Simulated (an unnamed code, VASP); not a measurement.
## Cross-check of LiZnF3 between VASP and the unnamed code

Wanted: the spread between two codes on one cell, functional and k mesh. The cell is taken from a series of runs on this material, whose earlier steps may have relaxed, scaled, displaced or heated it; both programs get it as it stands.

Program: the unnamed code. Level of theory: plane waves, with VASP 6.6.1 beside it; r2SCAN. Results are calculated unless marked as measured.

### Step 1. Starting point

The structure is cubic, space group Pm-3m (No. 221). Conventional cell: a = 3.914 Å, b = 3.914 Å, c = 3.914 Å, α = 90.00°, β = 90.00°, γ = 90.00°. Nearest to Zn lie 6 F at 1.96 Å. Nearest to F lie 2 Zn at 1.96 Å. Nearest to Li lie 12 F at 2.77 Å. Farther neighbours and most contacts between anions are not listed.

Coordinates:

```cif
data_structure
_symmetry_space_group_name_H-M 'P 1'
_symmetry_Int_Tables_number 1
_cell_length_a 3.9140
_cell_length_b 3.9140
_cell_length_c 3.9140
_cell_angle_alpha 90.000
_cell_angle_beta 90.000
_cell_angle_gamma 90.000
_cell_volume 59.96
loop_
_atom_site_label
_atom_site_type_symbol
_atom_site_fract_x
_atom_site_fract_y
_atom_site_fract_z
_atom_site_occupancy
Zn1 Zn 0.00000 0.00000 0.00000 1
F2 F 0.50000 0.00000 0.00000 1
F3 F 0.00000 0.00000 0.50000 1
F4 F 0.00000 0.50000 0.00000 1
Li5 Li 0.50000 0.50000 0.50000 1
```

### Step 2. VASP: relaxation of cell and atoms, r2SCAN

The relaxed volume is the usual yardstick between codes: in a stiff, nearly cubic crystal its relative difference is about their pressure difference at one cell divided by the bulk modulus.

Lines of VASP's logs that name or quote its potential files are left out.

Contents of INCAR:

```
SYSTEM = LiZnF3
PREC = Accurate
ENCUT = 600
EDIFF = 1E-7
ISMEAR = -1
SIGMA = 0.05
LREAL = .FALSE.
LASPH = .TRUE.
NELM = 80
ALGO = Normal
ISIF = 3
LWAVE = .FALSE.
LCHARG = .FALSE.
METAGGA = R2SCAN
LMIXTAU = .TRUE.
IBRION = 2
NSW = 90
EDIFFG = -0.015
```

Contents of POSCAR:

```
LiZnF3
1.0
    3.9140000000      0.0000000000      0.0000000000
    0.0000000000      3.9140000000      0.0000000000
    0.0000000000      0.0000000000      3.9140000000
Zn F Li
1 3 1
Direct
    0.0000000000      0.0000000000      0.0000000000
    0.5000000000      0.0000000000      0.0000000000
    0.0000000000      0.0000000000      0.5000000000
    0.0000000000      0.5000000000      0.0000000000
    0.5000000000      0.5000000000      0.5000000000
```

Contents of KPOINTS:

```
regular mesh
0
G
  7 7 7
  0 0 0
```

PAW data sets: Zn, F and Li_sv (PBE family, release 64).

Started as:

```
$ mpirun -np 1 vasp_std > vasp.out
```

Numbers of over 12 decimals in the logs are rounded to 6 here.

Output:

```text
[banner, memory and clock lines left out]
POSCAR found type information on POSCAR ZnF Li
 POSCAR found :  3 types and       5 ions
|                                                                             |
|                                                                             |
|     You enforced a specific xc type in the INCAR file but a different       |
|     [... a line on the potential file left out ...]
|     I HOPE YOU KNOW WHAT YOU ARE DOING!                                     |
|                                                                             |

 LDA part: xc-table for (None), standard interpolation
 POSCAR, INCAR and KPOINTS ok, starting setup
 FFT: planning ... GRIDC
 FFT: planning ... GRID_SOFT
 FFT: planning ... GRID
 WAVECAR not read
 entering main loop
N       E                     dE             d eps       ncg     rms          rms(c)
DAV:   1     0.384430339177E+03    0.38443E+03   -0.21247E+04   880   0.224E+03
DAV:   2    -0.377543689940E+01   -0.38821E+03   -0.37147E+03   990   0.522E+02
DAV:   3    -0.414115830035E+02   -0.37636E+02   -0.37442E+02  1036   0.170E+02
DAV:   4    -0.438273905269E+02   -0.24158E+01   -0.24068E+01  1404   0.270E+01
DAV:   5    -0.438594395591E+02   -0.32049E-01   -0.32045E-01  1142   0.333E+00    0.128E+01
DAV:   6    -0.352859358953E+02    0.85735E+01   -0.33394E+00  1188   0.376E+01    0.883E+00
DAV:   7    -0.329401536517E+02    0.23458E+01   -0.21990E+00  1040   0.175E+01    0.373E+00
DAV:   8    -0.381994104980E+02   -0.52593E+01   -0.16246E+00  1028   0.297E+01    0.120E+00
DAV:   9    -0.325033315938E+02    0.56961E+01   -0.11305E+00  1018   0.208E+01    0.109E+00
DAV:  10    -0.332720937315E+02   -0.76876E+00   -0.45321E-01   898   0.626E+00    0.404E-01
DAV:  11    -0.332716594483E+02    0.43428E-03   -0.40890E-03  1138   0.588E-01    0.446E-01
DAV:  12    -0.332710475950E+02    0.61185E-03   -0.29815E-04  1056   0.238E-01    0.401E-01
DAV:  13    -0.333171906889E+02   -0.46143E-01   -0.71382E-02  1120   0.525E+00    0.880E-01
DAV:  14    -0.333406354140E+02   -0.23445E-01   -0.11603E-01  1320   0.568E+00    0.245E+00
[...]
DAV:  24    -0.333401179335E+02    0.32106E-05   -0.58192E-06  1052   0.538E-02    0.119E-02
DAV:  25    -0.333401127431E+02    0.51904E-05   -0.10210E-05   892   0.511E-02    0.459E-03
DAV:  26    -0.333401241518E+02   -0.11409E-04   -0.34751E-06   940   0.206E-02    0.847E-04
DAV:  27    -0.333401256979E+02   -0.15460E-05   -0.17248E-07   724   0.578E-03    0.372E-04
DAV:  28    -0.333401259783E+02   -0.28043E-06   -0.48756E-08   692   0.310E-03    0.354E-04
DAV:  29    -0.333401263324E+02   -0.35414E-06   -0.88024E-09   530   0.138E-03    0.252E-04
DAV:  30    -0.333401261744E+02    0.15801E-06   -0.49609E-09   500   0.262E-03    0.129E-04
DAV:  31    -0.333401262019E+02   -0.27438E-07   -0.22142E-09   488   0.756E-04
   1 F= -.33340126E+02 E0= -.33340126E+02  d E =-.333401E+02
       N       E                     dE             d eps       ncg     rms          rms(c)
DAV:   1    -0.339431179069E+02   -0.60299E+00   -0.10404E+01   994   0.505E+01    0.595E+00
DAV:   2    -0.334028909629E+02    0.54023E+00   -0.20379E+00   980   0.165E+01    0.173E+00
DAV:   3    -0.333561868323E+02    0.46704E-01   -0.71221E-02   934   0.961E+00    0.993E-01
DAV:   4    -0.333406397023E+02    0.15547E-01   -0.36041E-02  1152   0.505E+00    0.200E-01
DAV:   5    -0.333268777698E+02    0.13762E-01   -0.47073E-02   880   0.263E+00    0.971E-02
DAV:   6    -0.333639195332E+02   -0.37042E-01   -0.93164E-03   880   0.121E+00    0.265E-02
DAV:   7    -0.333642383737E+02   -0.31884E-03   -0.51705E-04  1004   0.576E-01    0.163E-02
DAV:   8    -0.333644038779E+02   -0.16550E-03   -0.39288E-04   904   0.255E-01    0.211E-02
DAV:   9    -0.333646206514E+02   -0.21677E-03   -0.23718E-04   904   0.164E-01    0.250E-03
DAV:  10    -0.333646572201E+02   -0.36569E-04   -0.12022E-05  1000   0.415E-02    0.348E-03
DAV:  11    -0.333646607899E+02   -0.35698E-05   -0.92833E-07  1036   0.113E-02    0.168E-03
DAV:  12    -0.333646629468E+02   -0.21569E-05   -0.12450E-07   646   0.670E-03    0.874E-04
DAV:  13    -0.333646640567E+02   -0.11099E-05   -0.24450E-07   772   0.486E-03    0.173E-04
DAV:  14    -0.333646640624E+02   -0.56903E-08   -0.17641E-08   572   0.147E-03
   2 F= -.33364664E+02 E0= -.33364664E+02  d E =-.245379E-01
[... lines that VASP prints between these steps are left out, but for these:]
 reached required accuracy - stopping structural energy minimisation
```

OUTCAR, selected parts (step 2):

```text
 ion  position               nearest neighbor table
   1  0.000  0.000  0.000-   2 1.96   3 1.96   4 1.96   3 1.96   4 1.96   2 1.96
   2  0.500  0.000  0.000-   1 1.96   1 1.96
   3  0.000  0.000  0.500-   1 1.96   1 1.96
   4  0.000  0.500  0.000-   1 1.96   1 1.96
   5  0.500  0.500  0.500-

----------------------------------------------------------------------------------------

  volume of cell :      59.9601

  direct lattice vectors                    reciprocal lattice vectors
     3.914000000  0.000000000  0.000000000     0.255493102  0.000000000  0.000000000
     0.000000000  3.914000000  0.000000000     0.000000000  0.255493102  0.000000000
     0.000000000  0.000000000  3.914000000     0.000000000  0.000000000  0.255493102

 Following reciprocal coordinates:
            Coordinates               Weight
  0.000000  0.000000  0.000000      1.000000
  0.142857  0.000000  0.000000      6.000000
  0.285714  0.000000  0.000000      6.000000
  0.428571  0.000000  0.000000      6.000000
  0.142857  0.142857  0.000000     12.000000
  0.285714  0.142857  0.000000     24.000000
  0.428571  0.142857  0.000000     24.000000
  0.285714  0.285714  0.000000     12.000000
  0.428571  0.285714  0.000000     24.000000
  0.428571  0.428571  0.000000     12.000000
  0.142857  0.142857  0.142857      8.000000
  0.285714  0.142857  0.142857     24.000000
  0.428571  0.142857  0.142857     24.000000
  0.285714  0.285714  0.142857     24.000000
  0.428571  0.285714  0.142857     48.000000
  0.428571  0.428571  0.142857     24.000000
  0.285714  0.285714  0.285714      8.000000
  0.428571  0.285714  0.285714     24.000000
  0.428571  0.428571  0.285714     24.000000
  0.428571  0.428571  0.428571      8.000000
[...]
21       9.5175      0.00000
     22       9.5175      0.00000

 k-point    12 :       0.2857    0.1429    0.1429
  band No.  band energies     occupation
      1     -47.8944      2.00000
      2     -24.2212      2.00000
      3     -23.7621      2.00000
      4     -23.7010      2.00000
      5      -6.6493      2.00000
      6      -6.0390      2.00000
      7      -5.9668      2.00000
      8      -5.1460      2.00000
      9      -5.0736      2.00000
     10      -4.7231      2.00000
     11      -4.0187      2.00000
     12      -3.8315      2.00000
     13      -3.5263      2.00000
     14      -3.4862      2.00000
     15      -3.2299      2.00000
     16      -3.2042      2.00000
     17      -2.8361      2.00000
     18      -2.2556      2.00000
     19       4.6644      0.00000
     20       8.0403      0.00000
     21       8.8841      0.00000
     22       9.7458      0.00000

 k-point    13 :       0.4286    0.1429    0.1429
  band No.  band energies     occupation
      1     -47.8943      2.00000
      2     -24.1265      2.00000
      3     -23.8332      2.00000
      4     -23.6984      2.00000
      5      -7.0030      2.00000
      6      -5.9617      2.00000
      7      -5.8852      2.00000
      8      -5.4166      2.00000
      9      -5.3022      2.00000
     10      -4.7174      2.00000
     11      -4.0993      2.00000
     12      -3.7889      2.00000
     13      -3.5348      2.00000
     14      -3.5070      2.00000
     15      -3.0457      2.00000
     16      -3.0308      2.00000
     17      -2.8850      2.00000
     18      -1.9556      2.00000
     19       5.6760      0.00000
     20       7.0346      0.00000
     21       9.3268      0.00000
     22       9.8789      0.00000

 k-point    14 :       0.2857    0.2857    0.1429
  band No.  band energies     occupation
      1     -47.8943      2.00000
      2     -24.1393      2.00000
      3     -23.7754      2.00000
      4     -23.7338      2.00000
      5      -6.8096      2.00000
      6      -6.4248      2.00000
      7      -5.9346      2.00000
      8      -5.5284      2.00000
      9      -5.1152      2.00000
     10      -5.0725      2.00000
     11      -3.8462      2.00000
     12      -3.8087      2.00000
     13      -3.3615      2.00000
     14      -3.2636      2.00000
     15      -3.2588      2.00000
     16      -3.1597      2.00000
     17      -2.6308      2.00000
     18      -1.8007      2.00000
     19       5.3269      0.00000
     20       8.3651      0.00000
     21       8.4483      0.00000
     22       9.5577      0.00000

------------------------ aborting loop because EDIFF is reached ----------------------------------------

  FORCE on cell =-STRESS in cart. coord.  units (eV):
  Direction    XX          YY          ZZ          XY          YZ          ZX
  --------------------------------------------------------------------------------------
  augment   118.96066   118.96066   118.96066    -0.00000     0.00000    -0.00000
  -------------------------------------------------------------------------------------
  Total       -0.0446849     -0.0446849     -0.0446849      0.0000000      0.0000000     -0.0000000
  in kB       -1.1472831     -1.1472831     -1.1472831      0.0000000      0.0000000     -0.0000000
  external PRESSURE =      -1.1472831 kB  Pullay stress =       0.0000000 kB

 VOLUME and BASIS-vectors are now :
 -----------------------------------------------------------------------------
  energy-cutoff  :      600.00
  volume of cell :       62.40
      direct lattice vectors                 reciprocal lattice vectors
     3.966433264  0.000000000 -0.000000000     0.252115675  0.000000000 -0.000000000
    -0.000000000  3.966433264 -0.000000000    -0.000000000  0.252115675 -0.000000000
     0.000000000  0.000000000  3.966433264     0.000000000  0.000000000  0.252115675

 POSITION                                       TOTAL-FORCE (eV/Angst)
 -----------------------------------------------------------------------------------
      0.00000      0.00000      0.00000         0.000000     -0.000000      0.000000
      1.98322      0.00000     -0.00000         0.000000     -0.000000      0.000000
      0.00000      0.00000      1.98322         0.000000      0.000000      0.000000
     -0.00000      1.98322     -0.00000        -0.000000     -0.000000      0.000000
      1.98322      1.98322      1.98322        -0.000000      0.000000      0.000000
 -----------------------------------------------------------------------------------
    total drift:                                0.000000      0.000000     -0.000000

  FREE ENERGIE OF THE ION-ELECTRON SYSTEM (eV)
  ---------------------------------------------------
  free  energy   TOTEN  =       -33.3646640624 eV

  energy  without entropy=      -33.3646640623  energy(sigma->0) =      -33.36466406

 reached required accuracy - stopping structural energy minimisation

[... 6 further parts left out ...]
```

CONTCAR:

```
LiZnF3
   1.00000000000000
     3.9664332636241815    0.0000000000000000   -0.0000000000000000
    -0.0000000000000000    3.9664332636241815   -0.0000000000000000
     0.0000000000000000    0.0000000000000000    3.9664332636241815
  Zn              F               Li
     1     3     1
Direct
     0.0000000000000000    0.0000000000000000    0.0000000000000000
     0.5000000000000000    0.0000000000000000    0.0000000000000000
     0.0000000000000000    0.0000000000000000    0.5000000000000000
     0.0000000000000000    0.5000000000000000    0.0000000000000000
     0.5000000000000000    0.5000000000000000    0.5000000000000000
```

(Part 1 of 2 ends here.)

[Lines on the potential files, build, host, timing and source positions are cut from VASP's logs without a mark.]

[Logs are printed without paths, hosts, clocks, repeated set-up lines and the standing remarks that a program may print on its own settings, such as how far it seeks lower states.]

[Hosts, paths, dates, database ids (printed as entryN), source tags and the programs' standing remarks are cut or masked in the printed files.]

[VASP runs that did not converge can be left out without a line of their own.]
